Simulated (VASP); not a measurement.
A 71-atom supercell of GaN (wurtzite) holds Si on the Ga site with a neighbouring N vacancy in charge state +0. Two states are compared, one without spin polarisation (0 μB) and one with the total moment held at 2 μB, each in a single HSE06 calculation on its own fixed PBE geometry. These are HSE06 screened hybrid, VASP's PBE PAW potentials (set 64) (plane waves; VASP) values and carry that method's errors. Numerical set-up: PREC = Normal, LREAL = Auto, ISYM = 0, EDIFF = 1E-5, 400 eV cut-off, 1×1×1 Γ-centred mesh, Gaussian smearing of 0.050 eV, potentials Ga N Si.

The supercell is sampled at Γ alone, which is coarse: total energies, pressure and levels can be off, energies of defects by several tenths of an eV.

### Question
Which spin state lies lower, and by how much?

### Answer
The state with 0 μB lies lower, by 0.14 eV in this cell. That is less than the error that sampling at Γ alone can bring, so the order isn't settled.

The cell is a supercell with a defect, built from GaN (wurtzite). The cell's shape comes from a PBE relaxation.
